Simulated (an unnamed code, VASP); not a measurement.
# Mg2B: VASP beside the unnamed code, part 2 of 2

Wanted: the spread between two codes on one cell, functional and k mesh. The cell is generated by rule, not measured, and may not be a known phase. The cell is taken from a series of runs on this material, whose earlier steps may have relaxed, scaled, displaced or heated it; both programs get it as it stands.

VASP 6.6.1 and the unnamed code.

So far: Set-up; the unnamed code: zone-centre phonons, PBEsol.

### Step 3. VASP: zone-centre phonons, PBEsol

Level of this step: PBEsol; plane waves and PAW (Mg, B); invented cell (VASP).

The same cell, functional, mesh and smearing now go to VASP, with its own data sets.

Lines of VASP's logs that name or quote its potential files are left out.

INCAR

```
SYSTEM = Mg2B
PREC = Accurate
ENCUT = 600
EDIFF = 1E-08
NELM = 120
ISMEAR = 1
SIGMA = 0.2
LREAL = .FALSE.
ALGO = Normal
GGA = PS
NBANDS = 9
LORBIT = 11
LWAVE = .FALSE.
LCHARG = .FALSE.
ISIF = 2
IBRION = 8
LASPH = .TRUE.
GGA_COMPAT = .FALSE.
KPAR = 2
```

POSCAR

```
Mg2B
1.0
    0.0000000000      2.8504500688      2.8504500688
    2.8504500688      0.0000000000      2.8504500688
    2.8504500688      2.8504500688      0.0000000000
Mg B
2 1
Direct
    0.2500000000      0.2500000000      0.2500000000
    0.7500000000      0.7500000000      0.7500000000
    0.0000000000      0.0000000000      0.0000000000
```

KPOINTS

```
Automatic mesh
0
Gamma
12 12 12
0 0 0
```

PAW data sets: Mg and B (PBE family, release 64).

The run is started by

```console
$ mpirun -np 2 vasp_std
```

Numbers of over 12 decimals in the logs are rounded to 6 here.

What it wrote:

```text
[banner, memory and clock lines left out]
running    2 mpi-ranks, on    1 nodes
 distrk:  each k-point on    1 cores,    2 groups
 distr:  one band on    1 cores,    1 groups

 POSCAR found type information on POSCAR MgB
 POSCAR found :  2 types and       3 ions
|                                                                             |
|               ----> ADVICE to this user running VASP <----                  |
|                                                                             |
|     You enforced a specific xc type in the INCAR file but a different       |
|     [... a line on the potential file left out ...]
|     I HOPE YOU KNOW WHAT YOU ARE DOING!                                     |
|                                                                             |

 LDA part: xc-table for (Slater+PW92), standard interpolation
 POSCAR, INCAR and KPOINTS ok, starting setup
 FFT: planning ... GRIDC
 FFT: planning ... GRID_SOFT
 FFT: planning ... GRID
 WAVECAR not read
 entering main loop
       N       E                     dE             d eps       ncg     rms          rms(c)
DAV:   1     0.359368812710E+01    0.35937E+01   -0.27303E+03  1296   0.646E+02
DAV:   2    -0.984221461176E+01   -0.13436E+02   -0.13100E+02  1873   0.684E+01
DAV:   3    -0.102964954205E+02   -0.45428E+00   -0.44456E+00  1552   0.122E+01
DAV:   4    -0.102989736791E+02   -0.24783E-02   -0.24750E-02  1756   0.921E-01
DAV:   5    -0.102989784604E+02   -0.47812E-05   -0.47812E-05  1553   0.398E-02    0.379E+00
DAV:   6    -0.944984579018E+01    0.84913E+00   -0.29360E+00  1339   0.690E+00    0.130E+00
DAV:   7    -0.940386618201E+01    0.45980E-01   -0.26257E-01  1788   0.239E+00    0.677E-01
DAV:   8    -0.939804199749E+01    0.58242E-02   -0.58787E-03  1358   0.775E-01    0.912E-02
DAV:   9    -0.939796189134E+01    0.80106E-04   -0.23242E-04  1474   0.785E-02    0.462E-02
DAV:  10    -0.939796122826E+01    0.66308E-06   -0.24830E-05  1688   0.304E-02    0.319E-03
DAV:  11    -0.939796100085E+01    0.22741E-06   -0.12432E-06  1549   0.662E-03    0.100E-03
DAV:  12    -0.939796108126E+01   -0.80409E-07   -0.61070E-08  1523   0.157E-03    0.101E-04
DAV:  13    -0.939796107668E+01    0.45835E-08   -0.22100E-09   688   0.257E-04
   1 F= -.93979611E+01 E0= -.93970023E+01  d E =-.287622E-02
 Linear response reoptimize wavefunctions to high precision
DAV:   1    -0.939796106745E+01    0.92320E-08   -0.37965E-10  1097   0.125E-04
DAV:   2    -0.939796106746E+01   -0.15177E-10   -0.13443E-11   673   0.304E-05
 Linear response DOF=           2
 Linear response progress:
  Degree of freedom:   1/  2
       N       E                     dE             d eps       ncg     rms          rms(c)
RMM:   1    -0.252569602825E-02   -0.25257E-02   -0.31013E-03 10380   0.336E-01
RMM:   2    -0.231933620058E-02    0.20636E-03   -0.13881E-04  7902   0.735E-02    0.514E-02
RMM:   3    -0.232122688002E-02   -0.18907E-05   -0.28981E-05  8032   0.274E-02    0.260E-02
RMM:   4    -0.238075731646E-02   -0.59530E-04   -0.19743E-05  7785   0.224E-02    0.400E-03
RMM:   5    -0.238140326385E-02   -0.64595E-06   -0.28912E-07  8188   0.432E-03    0.367E-04
RMM:   6    -0.238117532659E-02    0.22794E-06   -0.44225E-09  8309   0.382E-04    0.121E-04
RMM:   7    -0.238113213263E-02    0.43194E-07   -0.11223E-09  8601   0.124E-04    0.440E-05
RMM:   8    -0.238120277615E-02   -0.70644E-07   -0.31715E-10  8559   0.399E-05    0.382E-06
RMM:   9    -0.238119065516E-02    0.12121E-07   -0.47636E-11  8803   0.688E-06    0.152E-06
RMM:  10    -0.238119599726E-02   -0.53421E-08   -0.11603E-10  7511   0.362E-06    0.998E-08
 first order change of Fermi-energy   0.11972E-04
 force on displaced ion       1 direction 1 :  -5.795  -0.000  -0.000
 Linear response progress:
  Degree of freedom:   2/  2
       N       E                     dE             d eps       ncg     rms          rms(c)
RMM:   1    -0.398091060473E-01   -0.39809E-01    0.34121E-02  5889   0.111E+00
RMM:   2    -0.397830759594E-01    0.26030E-04   -0.69714E-04  4508   0.175E-01    0.869E-02
RMM:   3    -0.398588773287E-01   -0.75801E-04   -0.27517E-04  4282   0.845E-02    0.384E-02
RMM:   4    -0.402104992570E-01   -0.35162E-03   -0.17011E-04  4342   0.639E-02    0.917E-03
RMM:   5    -0.401928424761E-01    0.17657E-04   -0.16233E-06  4743   0.899E-03    0.511E-04
RMM:   6    -0.401951045990E-01   -0.22621E-05   -0.21379E-08  4780   0.916E-04    0.289E-04
RMM:   7    -0.401942316560E-01    0.87294E-06   -0.10690E-09  4887   0.229E-04    0.298E-05
RMM:   8    -0.401942617371E-01   -0.30081E-07   -0.26039E-10  4994   0.382E-05    0.795E-06
RMM:   9    -0.401942524343E-01    0.93028E-08   -0.32206E-10  5021   0.140E-05    0.126E-06
 first order change of Fermi-energy   0.99700E-03
 force on displaced ion       3 direction 1 :  -5.593   0.000   0.000
 Linear response finished
```

OUTCAR, selected parts (step 3):

```text
ion  position               nearest neighbor table
   1  0.250  0.250  0.250-   3 2.47   3 2.47   3 2.47   3 2.47   2 2.85   2 2.85   2 2.85   2 2.85
                             2 2.85   2 2.85
   2  0.750  0.750  0.750-   3 2.47   3 2.47   3 2.47   3 2.47   1 2.85   1 2.85   1 2.85   1 2.85
                             1 2.85   1 2.85
   3  0.000  0.000  0.000-   2 2.47   2 2.47   2 2.47   1 2.47   1 2.47   1 2.47   2 2.47   1 2.47

  LATTYP: Found a face centered cubic cell.
 ALAT       =     5.7009001376

 Subroutine GETGRP returns: Found 48 space group operations
 (whereof 48 operations were pure point group operations)

The static configuration has the point symmetry O_h .

 Found     72 irreducible k-points:

   k-points           NKPTS =     72   k-points in BZ     NKDIM =     72   number of bands    NBANDS=      9

   dimension x,y,z NGX =    32 NGY =   32 NGZ =   32
   dimension x,y,z NGXF=    64 NGYF=   64 NGZF=   64

   ENCUT  =  600.0 eV  44.10 Ry    6.64 a.u.   8.05  8.05  8.05*2*pi/ulx,y,z

   NELECT =       7.0000    total number of electrons

 k-points in reciprocal lattice and weights: Automatic mesh
   0.00000000  0.00000000  0.00000000       0.001
   0.08333333  0.00000000  0.00000000       0.005
   0.16666667  0.00000000  0.00000000       0.005
   0.25000000  0.00000000  0.00000000       0.005
   0.33333333  0.00000000  0.00000000       0.005
   0.41666667  0.00000000  0.00000000       0.005
   0.50000000  0.00000000  0.00000000       0.002
   0.08333333  0.08333333  0.00000000       0.003
   0.16666667  0.08333333  0.00000000       0.014
[...]
-0.33333333  0.50000000  0.16666667       0.007
  -0.25000000  0.50000000  0.25000000       0.003

 average (electrostatic) potential at core
       1 -37.3390       2 -37.3390       3 -28.8890

  Total        0.6471429      0.6471429      0.6471429      0.0000000      0.0000000     -0.0000000
  in kB       22.3841434     22.3841434     22.3841434      0.0000000      0.0000000     -0.0000000
  external PRESSURE =      22.3841434 kB  Pullay stress =       0.0000000 kB

  energy-cutoff  :      600.00
  volume of cell :       46.32
      direct lattice vectors                 reciprocal lattice vectors
     0.000000000  2.850450069  2.850450069    -0.175410896  0.175410896  0.175410896
     2.850450069  0.000000000  2.850450069     0.175410896 -0.175410896  0.175410896
     2.850450069  2.850450069  0.000000000     0.175410896  0.175410896 -0.175410896

 POSITION                                       TOTAL-FORCE (eV/Angst)
 -----------------------------------------------------------------------------------
      1.42523      1.42523      1.42523        -0.000000     -0.000000      0.000000
      4.27568      4.27568      4.27568         0.000000      0.000000     -0.000000
      0.00000      0.00000      0.00000        -0.000000     -0.000000     -0.000000
 -----------------------------------------------------------------------------------
    total drift:                                0.000000     -0.000000      0.000000

 Eigenvectors and eigenvalues of the dynamical matrix
 ----------------------------------------------------

   1 f  =   12.429921 THz    78.099499 2PiTHz  414.617547 cm-1    51.406001 meV
             X         Y         Z           dx          dy          dz
      1.425225  1.425225  1.425225     0.000000    0.000000   -0.301373
      4.275675  4.275675  4.275675     0.000000    0.000000   -0.301373
      0.000000  0.000000  0.000000     0.000000   -0.000000    0.904626

   2 f  =   12.429921 THz    78.099499 2PiTHz  414.617547 cm-1    51.406001 meV
             X         Y         Z           dx          dy          dz
      1.425225  1.425225  1.425225     0.179386   -0.242170   -0.000000
      4.275675  4.275675  4.275675     0.179386   -0.242170   -0.000000
      0.000000  0.000000  0.000000    -0.538461    0.726917    0.000000

   3 f  =   12.429921 THz    78.099499 2PiTHz  414.617547 cm-1    51.406001 meV
             X         Y         Z           dx          dy          dz
      1.425225  1.425225  1.425225     0.242170    0.179386   -0.000000
      4.275675  4.275675  4.275675     0.242170    0.179386    0.000000
      0.000000  0.000000  0.000000    -0.726917   -0.538461   -0.000000

   4 f  =    9.406432 THz    59.102354 2PiTHz  313.764788 cm-1    38.901858 meV
             X         Y         Z           dx          dy          dz
      1.425225  1.425225  1.425225    -0.000000    0.000000   -0.707107
      4.275675  4.275675  4.275675     0.000000   -0.000000    0.707107
      0.000000  0.000000  0.000000     0.000000    0.000000    0.000000

   5 f  =    9.406432 THz    59.102354 2PiTHz  313.764788 cm-1    38.901858 meV
             X         Y         Z           dx          dy          dz
      1.425225  1.425225  1.425225    -0.598201   -0.377035   -0.000000
      4.275675  4.275675  4.275675     0.598201    0.377035    0.000000
      0.000000  0.000000  0.000000    -0.000000   -0.000000    0.000000

   6 f  =    9.406432 THz    59.102354 2PiTHz  313.764788 cm-1    38.901858 meV
             X         Y         Z           dx          dy          dz
      1.425225  1.425225  1.425225    -0.377035    0.598201    0.000000
      4.275675  4.275675  4.275675     0.377035   -0.598201   -0.000000
      0.000000  0.000000  0.000000     0.000000    0.000000    0.000000

   7 f/i=    0.004631 THz     0.029100 2PiTHz    0.154487 cm-1     0.019154 meV
             X         Y         Z           dx          dy          dz
      1.425225  1.425225  1.425225    -0.227466    0.597857   -0.000000
      4.275675  4.275675  4.275675    -0.227466    0.597857    0.000000
      0.000000  0.000000  0.000000    -0.151559    0.398348    0.000000

   8 f/i=    0.004631 THz     0.029100 2PiTHz    0.154487 cm-1     0.019154 meV
             X         Y         Z           dx          dy          dz
      1.425225  1.425225  1.425225     0.597857    0.227466    0.000000
      4.275675  4.275675  4.275675     0.597857    0.227466    0.000000
      0.000000  0.000000  0.000000     0.398348    0.151559    0.000000

   9 f/i=    0.004631 THz     0.029100 2PiTHz    0.154487 cm-1     0.019154 meV
             X         Y         Z           dx          dy          dz
      1.425225  1.425225  1.425225     0.000000   -0.000000    0.639667
      4.275675  4.275675  4.275675     0.000000   -0.000000    0.639667
      0.000000  0.000000  0.000000    -0.000000   -0.000000    0.426206

 ELASTIC MODULI CONTR FROM IONIC RELAXATION (kBar)
 Direction    XX          YY          ZZ          XY          YZ          ZX
 --------------------------------------------------------------------------------
 XX          -0.0000     -0.0000     -0.0000     -0.0000     -0.0000     -0.0000
 YY          -0.0000     -0.0000     -0.0000     -0.0000     -0.0000     -0.0000
 ZZ          -0.0000     -0.0000     -0.0000     -0.0000     -0.0000     -0.0000
 XY          -0.0000     -0.0000     -0.0000    -43.1824     -0.0000      0.0000
 YZ          -0.0000     -0.0000     -0.0000     -0.0000    -43.1824     -0.0000
 ZX          -0.0000     -0.0000     -0.0000      0.0000     -0.0000    -43.1824
 --------------------------------------------------------------------------------
```

### Step 4. Comparison

Known differences besides the potentials themselves: VASP's run holds the zone centre alone; the data sets hold 23 valence electrons in the unnamed code (on its default PAW (the set named soft_2) files) and 7 in VASP; the cutoff is 420 eV in the unnamed code and 600 eV in VASP; the unnamed code makes its cores anew for this functional, VASP keeps those of its PBE data sets. Total energies have different zeros and are not compared.

The two programs side by side:

```tsv
quantity	unnamed code	VASP	difference
optical mode 1 to 3 (cm⁻¹)	311.9	313.8	-0.59 %
optical mode 4 to 6 (cm⁻¹)	412.5	414.6	-0.51 %
```

Modes are paired by rising frequency, not by their patterns, so a pair may set unlike modes beside each other; they are those without the splitting of longitudinal modes.

### Step 5. Summary of results

```json
{
  "r.m.s. difference of the optical zone-centre modes, each program's sorted by frequency (zone-centre phonons, PBEsol)": "2.0 cm⁻¹",
  "difference in optical mode 1 to 3 (zone-centre phonons, PBEsol)": "-0.6 %"
}
```

In words: The r.m.s. difference of the optical zone-centre modes, each program's sorted by frequency is 2.0 cm⁻¹ (zone-centre phonons, PBEsol). The data sets hold unlike numbers of valence electrons (23 in the unnamed code and 7 in VASP), so part of the differences may come from the potentials. Among the rows given in per cent, the largest difference of the zone-centre phonons, PBEsol pair is in optical mode 1 to 3, -0.6 %. How closely two codes agree says nothing of how well the functional describes the real material.

[Lines on the potential files, build, host, timing and source positions are cut from VASP's logs without a mark.]

[Logs are printed without paths, hosts, clocks, repeated set-up lines and the standing remarks that a program may print on its own settings, such as how far it seeks lower states.]

[Hosts, paths, dates, database ids (printed as entryN), source tags and the programs' standing remarks are cut or masked in the printed files.]

[VASP runs that did not converge can be left out without a line of their own.]
